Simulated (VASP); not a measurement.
# BIr (P4/mmm) in VASP: single point with PBE

Aim: the single point of BIr with PBE.

Program: VASP 6.6.1. These are calculated values, not measurements. Logs are shortened: lines on timing, memory, paths and dates and some standing lists are left out, and cuts for length are marked.

**1. The cell of the first run**

The structure is tetragonal, space group P4/mmm (No. 123). The conventional cell has a = 2.663 Å, b = 2.663 Å, c = 4.018 Å, α = 90.00°, β = 90.00°, γ = 90.00°. B (site symmetry 4/mmm) has 2 Ir at 2.01 Å and 4 B at 2.66 Å within 2.7 Å. Ir (site symmetry 4/mmm) has 2 B at 2.01 Å and 4 Ir at 2.66 Å within 2.7 Å.

The cell was generated, and may not be a known phase.

**2. Single point, PBE, collinear spin**

INCAR reads:

```
SYSTEM = BIr
PREC = Accurate
ENCUT = 500
EDIFF = 1E-6
ISMEAR = 0
SIGMA = 0.1
LREAL = .False.
LASPH = .True.
NELM = 200
ALGO = Normal
ISIF = 2
LWAVE = .False.
LCHARG = .True.
ISPIN = 2
MAGMOM = 0 1
LORBIT = 11
LMAXMIX = 4
GGA = PE
LELF = .True.
LVHAR = .True.
NBANDS = 17
GGA_COMPAT = .False.
```

KPOINTS reads:

```
Automatic mesh
0
Gamma
  6 6 4
  0 0 0
```

POSCAR reads:

```
BIr
1.0
    2.6633013290      0.0000000000      0.0000000000
    0.0000000000      2.6633013290      0.0000000000
    0.0000000000      0.0000000000      4.0180614342
B Ir
1 1
Direct
    0.0000000000      0.0000000000      0.5000000000
    0.0000000000      0.0000000000      0.0000000000
```

Potentials or basis: VASP PAW PBE potentials, release 64 (B, Ir).

The run is started by

```bash
$ cat potpaw_PBE.64/B/POTCAR potpaw_PBE.64/Ir/POTCAR > POTCAR
$ mpirun -np 1 vasp_std > vasp.out
```

OUTCAR:

```text
SYSTEM = BIr
   PREC = Accurate
   ENCUT = 500
   EDIFF = 1E-6
   ISMEAR = 0
   LREAL = .False.
   LASPH = .True.
   NELM = 200
   ISIF = 2
   ISPIN = 2
   LORBIT = 11
   GGA = PE

 ion  position               nearest neighbor table
   1  0.000  0.000  0.500-   2 2.01   2 2.01
   2  0.000  0.000  0.000-   1 2.01   1 2.01

  LATTYP: Found a simple tetragonal cell.
 ALAT       =     2.6633013290
 C/A-ratio  =     1.5086769906

  Lattice vectors:

 A1 = (   2.6633013290,   0.0000000000,   0.0000000000)
 A2 = (   0.0000000000,   2.6633013290,   0.0000000000)
 A3 = (   0.0000000000,   0.0000000000,   4.0180614342)

Analysis of symmetry for initial positions (statically):
=====================================================================
 Subroutine PRICEL returns:
 Original cell was already a primitive cell.

 Routine SETGRP: Setting up the symmetry group for a
 simple tetragonal supercell.

 Subroutine GETGRP returns: Found 16 space group operations
 (whereof 16 operations were pure point group operations)
 out of a pool of 16 trial point group operations.

The static configuration has the point symmetry D_4h.

Analysis of symmetry for dynamics (positions and initial velocities):
=====================================================================
 Subroutine PRICEL returns:
 Original cell was already a primitive cell.

 Routine SETGRP: Setting up the symmetry group for a
 simple tetragonal supercell.

 Subroutine GETGRP returns: Found 16 space group operations
 (whereof 16 operations were pure point group operations)
 out of a pool of 16 trial point group operations.

The dynamic configuration has the point symmetry D_4h.

Analysis of structural, dynamic, and magnetic symmetry:
=====================================================================
 Subroutine PRICEL returns:
 Original cell was already a primitive cell.

 Routine SETGRP: Setting up the symmetry group for a
 simple tetragonal supercell.

 Subroutine GETGRP returns: Found 16 space group operations
 (whereof 16 operations were pure point group operations)
 out of a pool of 16 trial point group operations.

The overall configuration has the point symmetry D_4h.

 Subroutine INISYM returns: Found 16 space group operations
 (whereof 16 operations are pure point group operations),
 and found     1 'primitive' translations

----------------------------------------------------------------------------------------

                                     Primitive cell

  volume of cell :      28.5008

  direct lattice vectors                    reciprocal lattice vectors
     2.663301329  0.000000000  0.000000000     0.375473849  0.000000000  0.000000000
     0.000000000  2.663301329  0.000000000     0.000000000  0.375473849  0.000000000
     0.000000000  0.000000000  4.018061434     0.000000000  0.000000000  0.248876235

  length of vectors
     2.663301329  2.663301329  4.018061434     0.375473849  0.375473849  0.248876235

  position of ions in fractional coordinates (direct lattice)
     0.000000000  0.000000000  0.500000000
     0.000000000  0.000000000  0.000000000

  ion indices of the primitive-cell ions
   primitive index   ion index
                 1           1
                 2           2

----------------------------------------------------------------------------------------

 KPOINTS: Automatic mesh

Automatic generation of k-mesh.
 Grid dimensions read from file:
 generate k-points for:    6    6    4

 Generating k-lattice:

  Cartesian coordinates                     Fractional coordinates (reciprocal lattice)
     0.062578975  0.000000000  0.000000000     0.166666667  0.000000000  0.000000000
     0.000000000  0.062578975  0.000000000     0.000000000  0.166666667  0.000000000
     0.000000000  0.000000000  0.062219059     0.000000000  0.000000000  0.250000000

  Length of vectors
     0.062578975  0.062578975  0.062219059

  Shift w.r.t. Gamma in fractional coordinates (k-lattice)
     0.000000000  0.000000000  0.000000000

 Subroutine IBZKPT returns following result:
 ===========================================

 Found     30 irreducible k-points:

 Following reciprocal coordinates:
            Coordinates               Weight
  0.000000  0.000000  0.000000      1.000000
  0.166667  0.000000  0.000000      4.000000
  0.333333  0.000000  0.000000      4.000000
  0.500000  0.000000  0.000000      2.000000
  0.166667  0.166667  0.000000      4.000000
  0.333333  0.166667  0.000000      8.000000
[... 16 lines left out ...]
  0.333333  0.000000  0.500000      4.000000
  0.500000  0.000000  0.500000      2.000000
 [... further k-points ...]
   k-points           NKPTS =     30   k-points in BZ     NKDIM =     30   number of bands    NBANDS=     17
   number of dos      NEDOS =    301   number of ions     NIONS =      2
   total plane-waves  NPLWV =  12000
   dimension x,y,z NGX =    20 NGY =   20 NGZ =   30
   dimension x,y,z NGXF=    40 NGYF=   40 NGZF=   60
   ions per type =               1   1
   NGX,Y,Z   is equivalent  to a cutoff of  12.48, 12.48, 12.41 a.u.
   NGXF,Y,Z  is equivalent  to a cutoff of  24.97, 24.97, 24.82 a.u.
 SYSTEM =  BIr
   PREC   = accura    normal or accurate (medium, high low for compatibility)
   ISTART =      0    job   : 0-new  1-cont  2-samecut
   ICHARG =      2    charge: 1-file 2-atom 10-const
   ISPIN  =      2    spin polarized calculation?
   LNONCOLLINEAR =      F non collinear calculations
   LSORBIT =      F    spin-orbit coupling
   LASPH  =      T    aspherical Exc in radial PAW
   ENCUT  =  500.0 eV  36.75 Ry    6.06 a.u.   4.86  4.86  7.33*2*pi/ulx,y,z
   NELM   =    200;   NELMIN=  2; NELMDL= -5     # of ELM steps
   EDIFF  = 0.1E-05   stopping-criterion for ELM
   LREAL  =      F    real-space projection
   EDIFFG = 0.1E-04   stopping-criterion for IOM
   NSW    =      0    number of steps for IOM
   IBRION =     -1    ionic relax: 0-MD 1-quasi-New 2-CG
   NFREE  =      0    steps in history (QN), initial steepest desc. (CG)
   ISIF   =      2    stress and relaxation
   ISYM   =      2    0-nonsym 1-usesym 2-fastsym
   POTIM  = 0.5000    time-step for ionic-motion
   TEBEG  =    0.0;   TEEND  =   0.0 temperature during run
   PSTRESS=    0.0 pullay stress
   NELECT =      12.0000    total number of electrons
   NUPDOWN=      -1.0000    fix difference up-down
   EMIN   =  10.00;   EMAX   =-10.00  energy-range for DOS
   EFERMI =   0.00;   METHOD = LEGACY
   ISMEAR =     0;   SIGMA  =   0.10  broadening in eV -4-tet -1-fermi 0-gaus
   EFERMI_NEDOS =   21; number of points for ismear=-14 and -15
   IALGO  =     38    algorithm
   IMIX   =      4    mixing-type and parameters
     AMIX     =   0.40;   BMIX     =  1.00
     AMIX_MAG =   1.60;   BMIX_MAG =  1.00
  volume/ion in A,a.u.               =      14.25        96.17
  Fermi-wavevector in a.u.,A,eV,Ry     =   1.227014  2.318720 20.484433  1.505563
  Thomas-Fermi vector in A             =   2.361993
   LORBIT       =     11    0 simple, 1 ext, 2 COOP (PROOUT), +10 PAW based schemes
   GGA     = PE    functional components
   LHFCALC =     F    Hartree Fock is set to
   AEXX    =    0.0000 exact exchange contribution
   IVDW    =     0    specifies the selected vdW correction
   LEPSILON=     F    determine dielectric tensor
   LRPA    =     F    only Hartree local field effects (RPA)
 spin polarized calculation
 Gauss-broadening in eV      SIGMA  =   0.10
  energy-cutoff  :      500.00
  volume of cell :       28.50
 maximum number of plane-waves:       744
 NGX is ok and might be reduce to    20
   NGX =  9   NGY =  9   NGZ = 15

 number of electron      12.0000002 magnetization       0.2174938

 Free energy of the ion-electron system (eV)
  ---------------------------------------------------
  ext. energy  EPLUGINS =         0.00000000
  ---------------------------------------------------
  free energy    TOTEN  =       -13.23600573 eV

  energy without entropy =      -13.22471905  energy(sigma->0) =      -13.23036239

 E-fermi :   5.0390     XC(G=0): -11.5831

 val. band max:        4.9888368576   @ k =   0.5000   0.1667   0.2500
 cond. band min:       5.0423070012   @ k =   0.3333   0.0000   0.0000
 fundamental gap:      0.0534701436
 Fermi energy:         5.0390444350

 spin component 1

 k-point     1 :       0.0000    0.0000    0.0000
  band No.  band energies     occupation
      1      -5.1702      1.00000
      2      -0.6486      1.00000
      3       0.3315      1.00000
      4       4.0925      1.00000
      5       4.7891      0.99980
      6       4.7891      0.99980
[... 9 lines left out ...]
     16      24.4811      0.00000
     17      31.8469      0.00000
[... 441 lines left out ...]
 k-point    24 :       0.5000    0.0000    0.5000
  band No.  band energies     occupation
      1      -0.7397      1.00000
      2      -0.2136      1.00000
      3       0.6263      1.00000
      4       0.6527      1.00000
      5       4.0764      1.00000
      6       4.5268      1.00000
[... 9 lines left out ...]
     16      25.3095      0.00000
     17      25.6809      0.00000

 [... further k-points ...]

 spin component 2

 k-point     1 :       0.0000    0.0000    0.0000
  band No.  band energies     occupation
      1      -5.1465      1.00000
      2      -0.5305      1.00000
      3       0.4244      1.00000
      4       4.1193      1.00000
      5       4.9006      0.97491
      6       4.9006      0.97491
[... 9 lines left out ...]
     16      24.6158      0.00000
     17      31.8616      0.00000
[... 441 lines left out ...]
 k-point    24 :       0.5000    0.0000    0.5000
  band No.  band energies     occupation
      1      -0.6847      1.00000
      2      -0.1679      1.00000
      3       0.6347      1.00000
      4       0.7617      1.00000
      5       4.3310      1.00000
      6       4.6259      1.00000
[... 9 lines left out ...]
     16      25.3399      0.00000
     17      25.7002      0.00000

 [... further k-points ...]

------------------------ aborting loop because EDIFF is reached ----------------------------------------

  FORCE on cell =-STRESS in cart. coord.  units (eV):
  Direction    XX          YY          ZZ          XY          YZ          ZX
  --------------------------------------------------------------------------------------
  -------------------------------------------------------------------------------------
  Total        0.0568293      0.0568293      0.0538303      0.0000000      0.0000000      0.0000000
  in kB        3.1946687      3.1946687      3.0260762      0.0000000      0.0000000      0.0000000
  external PRESSURE =       3.1384712 kB  Pullay stress =       0.0000000 kB

 VOLUME and BASIS-vectors are now :
 -----------------------------------------------------------------------------
  energy-cutoff  :      500.00
  volume of cell :       28.50
      direct lattice vectors                 reciprocal lattice vectors
     2.663301329  0.000000000  0.000000000     0.375473849  0.000000000  0.000000000
     0.000000000  2.663301329  0.000000000     0.000000000  0.375473849  0.000000000
     0.000000000  0.000000000  4.018061434     0.000000000  0.000000000  0.248876235

 POSITION                                       TOTAL-FORCE (eV/Angst)
 -----------------------------------------------------------------------------------
      0.00000      0.00000      2.00903         0.000000      0.000000      0.000000
      0.00000      0.00000      0.00000         0.000000      0.000000      0.000000
 -----------------------------------------------------------------------------------
    total drift:                               -0.000000      0.000000     -0.000000

  FREE ENERGIE OF THE ION-ELECTRON SYSTEM (eV)
  ---------------------------------------------------
  free  energy   TOTEN  =       -13.2360057330 eV

  energy  without entropy=      -13.2247190542  energy(sigma->0) =      -13.23036239

 total charge

# of ion       s       p       d       tot
------------------------------------------
    1        0.826   0.823   0.000   1.649
    2        0.719   0.648   7.126   8.493
--------------------------------------------------
tot          1.545   1.470   7.126  10.142

 magnetization (x)

# of ion       s       p       d       tot
------------------------------------------
    1        0.002   0.000   0.000   0.003
    2        0.012   0.012   0.182   0.206
--------------------------------------------------
tot          0.015   0.012   0.182   0.209
```

It took 32 s on 1 thread of Intel Xeon (Emerald Rapids), shared host; peak memory 0.15 GiB.

What came out:

```yaml
Free_energy: -13.2360 eV
Pressure: 0.3 GPa
Net_moment: 0.22 μB per cell
Site_moments: B +0.00; Ir +0.21 μB
Valence_electrons_inside_the_program's_atomic_spheres: B 1.65; Ir 8.49
```

Caveat: the k points lie up to 0.39 Å⁻¹ apart; a moment this small can come from the mesh or the smearing; spin-orbit coupling is left out, which moves the levels of the heavy elements.
